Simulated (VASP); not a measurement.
# SiW2 (R-3m) in VASP: relaxation of cell and atoms with PBE

Aim: the relaxation of cell and atoms of SiW2 with PBE.

Program: VASP 6.6.1. These are calculated values, not measurements. Logs are shortened: lines on timing, memory, paths and dates and some standing lists are left out, and cuts for length are marked.

### 1 The cell of the first run

It takes space group R-3m (No. 166, trigonal). The conventional cell has a = 3.757 Å, b = 3.757 Å, c = 11.983 Å, α = 90.00°, β = 90.00°, γ = 120.00°. Within 2.4 Å of Si (site symmetry -3m) lie 2 W at 1.82 Å. W (site symmetry 3m) has 1 Si at 1.82 Å and 3 W at 2.20 Å within 2.4 Å.

The cell was generated, and may not be a known phase.

### 2 Relaxation of cell and atoms, PBE

File INCAR:

```
  PREC = Accurate
  ENCUT = 500
  EDIFF = 1E-7
  ISMEAR = 0
  SIGMA = 0.2
  LREAL = False
  LASPH = True
  NELM = 120
  ALGO = Normal
  ISIF = 3
  LWAVE = False
  LCHARG = False
  GGA = PE
  IBRION = 2
  NSW = 36
  EDIFFG = -0.08
  GGA_COMPAT = False
  NELMIN = 4
```

File KPOINTS:

```
Automatic mesh
0
Gamma
  6 6 6
```

File POSCAR:

```
SiW2
1.0
    1.8787423200      1.0846923800      3.9944362300
   -1.8787423200      1.0846923800      3.9944362300
    0.0000000000     -2.1693847600      3.9944362300
Si W
1 2
Direct
    0.5000000000      0.5000000000      0.5000000000
    0.6514891200      0.6514891200      0.6514891200
    0.3485108800      0.3485108800      0.3485108800
```

Potentials or basis: VASP PAW PBE potentials, release 64 (Si, W_sv).

Run with:

```
cat potpaw_PBE.64/Si/POTCAR potpaw_PBE.64/W_sv/POTCAR > POTCAR
mpirun -np 1 vasp_std > vasp.out
```

OUTCAR:

```text
PREC = Accurate
   ENCUT = 500
   EDIFF = 1E-7
   ISMEAR = 0
   LREAL = False
   LASPH = True
   NELM = 120
   ISIF = 3
   GGA = PE
   IBRION = 2
   NSW = 36
   EDIFFG = -0.08
   NELMIN = 4

 ion  position               nearest neighbor table
   1  0.500  0.500  0.500-   2 1.82   3 1.82   3 3.07   2 3.07   3 3.07   3 3.07   2 3.07   2 3.07

   2  0.651  0.651  0.651-   1 1.82   3 2.20   3 2.20   3 2.20   1 3.07   1 3.07   1 3.07
   3  0.349  0.349  0.349-   1 1.82   2 2.20   2 2.20   2 2.20   1 3.07   1 3.07   1 3.07

  LATTYP: Found a trigonal (rhomboedric) cell.
 ALAT       =     4.5455198888
 COS(alpha) =     0.6583375054

  Lattice vectors:

 A1 = (   1.8787423200,   1.0846923800,   3.9944362300)
 A2 = (  -1.8787423200,   1.0846923800,   3.9944362300)
 A3 = (   0.0000000000,  -2.1693847600,   3.9944362300)

Analysis of symmetry for initial positions (statically):
=====================================================================
 Subroutine PRICEL returns:
 Original cell was already a primitive cell.

 Routine SETGRP: Setting up the symmetry group for a
 trigonal (rhombohedral) supercell.

 Subroutine GETGRP returns: Found 12 space group operations
 (whereof 12 operations were pure point group operations)
 out of a pool of 12 trial point group operations.

The static configuration has the point symmetry D_3d.

Analysis of symmetry for dynamics (positions and initial velocities):
=====================================================================
 Subroutine PRICEL returns:
 Original cell was already a primitive cell.

 Routine SETGRP: Setting up the symmetry group for a
 trigonal (rhombohedral) supercell.

 Subroutine GETGRP returns: Found 12 space group operations
 (whereof 12 operations were pure point group operations)
 out of a pool of 12 trial point group operations.

The dynamic configuration has the point symmetry D_3d.

 Subroutine INISYM returns: Found 12 space group operations
 (whereof 12 operations are pure point group operations),
 and found     1 'primitive' translations

----------------------------------------------------------------------------------------

                                     Primitive cell

  volume of cell :      48.8406

  direct lattice vectors                    reciprocal lattice vectors
     1.878742320  1.084692380  3.994436230     0.266135486  0.153653395  0.083449407
    -1.878742320  1.084692380  3.994436230    -0.266135486  0.153653395  0.083449407
     0.000000000 -2.169384760  3.994436230     0.000000000 -0.307306790  0.083449407

[... 80 lines left out ...]
   LNONCOLLINEAR =      F non collinear calculations
   LSORBIT =      F    spin-orbit coupling
   LASPH  =      T    aspherical Exc in radial PAW
   ENCUT  =  500.0 eV  36.75 Ry    6.06 a.u.   8.29  8.29  8.29*2*pi/ulx,y,z
   NELM   =    120;   NELMIN=  4; NELMDL= -5     # of ELM steps
   EDIFF  = 0.1E-06   stopping-criterion for ELM
   LREAL  =      F    real-space projection
   EDIFFG = -.8E-01   stopping-criterion for IOM
   NSW    =     36    number of steps for IOM
   IBRION =      2    ionic relax: 0-MD 1-quasi-New 2-CG
   NFREE  =      1    steps in history (QN), initial steepest desc. (CG)
   ISIF   =      3    stress and relaxation
   ISYM   =      2    0-nonsym 1-usesym 2-fastsym
   POTIM  = 0.5000    time-step for ionic-motion
   TEBEG  =    0.0;   TEEND  =   0.0 temperature during run
   PSTRESS=    0.0 pullay stress
   NELECT =      32.0000    total number of electrons
   NUPDOWN=      -1.0000    fix difference up-down
   EMIN   =  10.00;   EMAX   =-10.00  energy-range for DOS
   EFERMI =   0.00;   METHOD = LEGACY
   ISMEAR =     0;   SIGMA  =   0.20  broadening in eV -4-tet -1-fermi 0-gaus
   EFERMI_NEDOS =   21; number of points for ismear=-14 and -15
   IALGO  =     38    algorithm
   IMIX   =      4    mixing-type and parameters
     AMIX     =   0.40;   BMIX     =  1.00
     AMIX_MAG =   1.60;   BMIX_MAG =  1.00
  volume/ion in A,a.u.               =      16.28       109.86
  Fermi-wavevector in a.u.,A,eV,Ry     =   1.421886  2.686974 27.507695  2.021759
  Thomas-Fermi vector in A             =   2.542648
   LORBIT       =      0    0 simple, 1 ext, 2 COOP (PROOUT), +10 PAW based schemes
   GGA     = PE    functional components
   LHFCALC =     F    Hartree Fock is set to
   AEXX    =    0.0000 exact exchange contribution
   IVDW    =     0    specifies the selected vdW correction
   LEPSILON=     F    determine dielectric tensor
   LRPA    =     F    only Hartree local field effects (RPA)
 conjugate gradient relaxation of ions
 non-spin polarized calculation
 Gauss-broadening in eV      SIGMA  =   0.20
  energy-cutoff  :      500.00
  volume of cell :       48.84
 maximum number of plane-waves:      1250
 NGX is ok and might be reduce to    36
   NGX = 17   NGY = 17   NGZ = 17

--------------------------------------- Ionic step        1  -------------------------------------------

 number of electron      32.0000001 magnetization

 Free energy of the ion-electron system (eV)
  ---------------------------------------------------
  ext. energy  EPLUGINS =         0.00000000
  ---------------------------------------------------
  free energy    TOTEN  =       -13.58375194 eV

  energy without entropy =      -13.55265770  energy(sigma->0) =      -13.56820482

------------------------ aborting loop because EDIFF is reached ----------------------------------------

  FORCE on cell =-STRESS in cart. coord.  units (eV):
  Direction    XX          YY          ZZ          XY          YZ          ZX
  --------------------------------------------------------------------------------------
  -------------------------------------------------------------------------------------
  Total       24.9070594     24.9070592     88.0484806      0.0000000      0.0000000      0.0000000
  in kB      817.0572513    817.0572449   2888.3638343      0.0000000      0.0000000      0.0000000
  external PRESSURE =    1507.4927768 kB  Pullay stress =       0.0000000 kB
[... 1776 lines left out ...]
     19      11.5355      0.00000
     20      12.7247      0.00000

 [... further k-points ...]

[... ionic steps 4 to 12 ...]

--------------------------------------- Ionic step       13  -------------------------------------------

 number of electron      32.0000000 magnetization

------------------------ aborting loop because EDIFF is reached ----------------------------------------
[... 69 lines left out ...]
--------------------------------------- Ionic step       15  -------------------------------------------

 number of electron      32.0000000 magnetization

 Free energy of the ion-electron system (eV)
  ---------------------------------------------------
  ext. energy  EPLUGINS =         0.00000000
  ---------------------------------------------------
  free energy    TOTEN  =       -29.68371441 eV

  energy without entropy =      -29.63641528  energy(sigma->0) =      -29.66006485

 E-fermi :   9.4152     XC(G=0): -12.1735

 val. band max:        9.4059734744   @ k =   0.5000   0.5000   0.0000
 cond. band min:       9.4595367877   @ k =  -0.3333  -0.3333   0.1667
 fundamental gap:      0.0535633133
 Fermi energy:         9.4151731289
[... 582 lines left out ...]
  FREE ENERGIE OF THE ION-ELECTRON SYSTEM (eV)
  ---------------------------------------------------
  free  energy   TOTEN  =       -29.6837144138 eV

  energy  without entropy=      -29.6364152842  energy(sigma->0) =      -29.66006485

 reached required accuracy - stopping structural energy minimisation
```

Run time: 11 min. Hardware: 1 thread of Intel Xeon 8481C, shared host; peak memory 0.23 GiB.

Results:

- Free energy: -29.6837 eV
- Relaxed volume: 16.99 Å³/atom
- Relaxed cell: a = 4.382 Å, b = 4.382 Å, c = 4.382 Å, α = 53.86°, β = 53.86°, γ = 53.86°
- Space group after relaxing (to 0.1 Å): R-3m (No. 166)
- Pressure after relaxing: 0.0 GPa
- Largest force after relaxing: 0.048 eV/Å
- Band gap on the k mesh: zero (bands 16 and 17 overlap by 2.47 eV)

Forces on the atoms (eV/Å):
```
Si   0.000  0.000  0.000
W    0.000  0.000 -0.048
W    0.000  0.000  0.048
```

Final structure:
```
Si W
1.0
     1.98461    1.14581    3.73506
    -1.98461    1.14581    3.73506
     0.00000   -2.29162    3.73506
Si W
1 2
Direct
  0.50000 0.50000 0.50000
  0.73169 0.73169 0.73169
  0.26831 0.26831 0.26831
```

Levels at points of the mesh, in eV from the Fermi level:
| k point | band 14 | band 15 | band 16 | band 17 | band 18 | band 19 |
| --- | --- | --- | --- | --- | --- | --- |
| (0.00, 0.00, 0.00) | -3.45 | 0.61 | 1.82 | 1.82 | 3.53 | 3.95 |
| (0.50, 0.00, 0.00) | -1.40 | -1.22 | -0.46 | -0.19 | 0.22 | 0.96 |
| (0.50, 0.50, 0.00) | -2.85 | -1.69 | -0.01 | 0.22 | 0.69 | 1.27 |
| (0.50, 0.50, 0.50) | -2.08 | -1.92 | -0.59 | -0.59 | -0.22 | -0.22 |

Caveat: the highest band is partly filled, so the run has too few bands; spin-orbit coupling is left out, which moves the levels of the heavy elements; the relaxation stopped at a loose force limit of 0.08 eV/Å, so its end isn't a converged minimum.

The gap in the log of VASP goes by the Fermi energy; the results here count the filled bands.